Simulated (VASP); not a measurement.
SiBr2 under changes of volume

One of the cells (28.458 Å³/atom); the others are scaled copies at fixed shape and fractional positions:

```
Si Br
1.0
     3.93844    0.00000    0.00000
    -1.96923    3.41079    0.00000
     0.00000    0.00000    6.35539
Si Br
1 2
Direct
  0.00000 0.00000 0.00000
  0.33333 0.66667 0.74984
  0.66667 0.33333 0.25016
```

The cell was built by a generator and needn't be a form met in nature.

- Program: VASP 6.6.1
- Functional: PBE
- Potentials or basis: VASP PAW PBE potentials, release 64 (Si, Br)
- Cutoff: 520 eV
- k mesh: 8 × 8 × 4
- Occupations: fermi-dirac, width 0.05 eV
- Spin: no spin polarisation

| volume (Å³/atom) | energy over the lowest point (meV/atom) | pressure (GPa) | gap on the mesh (eV) | largest force (eV/Å) |
| --- | --- | --- | --- | --- |
| 26.226 | ? | ? | ? | ? |
| 26.784 | 21.90 | 3.3 | 1.59 | 0.219 |
| 27.342 | 12.07 | 2.4 | 1.63 | 0.111 |
| 28.458 | 1.39 | 0.7 | 1.71 | 0.088 |
| 29.016 | 0.00 | 0.0 | 1.74 | 0.178 |
| 29.574 | 0.93 | -0.6 | 1.77 | 0.263 |

**Question.** What does the run at 26.226 Å³/atom give?

**Answer.** Energy over the lowest point 35.14 meV/atom; pressure 4.3 GPa; gap on the mesh 1.55 eV; largest force 0.334 eV/Å.

Worked out: A Birch-Murnaghan fit of order 3 (a polynomial in V^(-2/3)) to the other rows has its minimum at 29.06 Å³/atom with B0 = V·E''(V) = 34 GPa and B' = 3.9 at fixed shape and positions, which overstates the stiffness. It gives 35.13 meV/atom at 26.226 Å³/atom, against the run's 35.14, and -dE/dV = 4.3 GPa, against 4.3. A straight line through the other rows of the gap, of slope 1.84 eV per unit of ln V, extrapolates to 1.55 eV, against the run's 1.55.

Energies are extrapolated to zero smearing.

Caveats: this functional lacks dispersion, which binds the layers, so the pressure and a relaxed spacing across them are unreliable.

A mesh can miss the band edges. Spin-orbit coupling on Br is left out.

Timing: 6 timed runs behind this (PBE equation of state; inputs of 3 atoms) took 1.9 to 2.3 min of wall time each (median 2 min), on one MPI rank of Intel Xeon Platinum 8375C (Ice Lake). Launch command: `mpirun -np 1 vasp_std > vasp.out`. The hosts were shared with other jobs, which can slow a run.
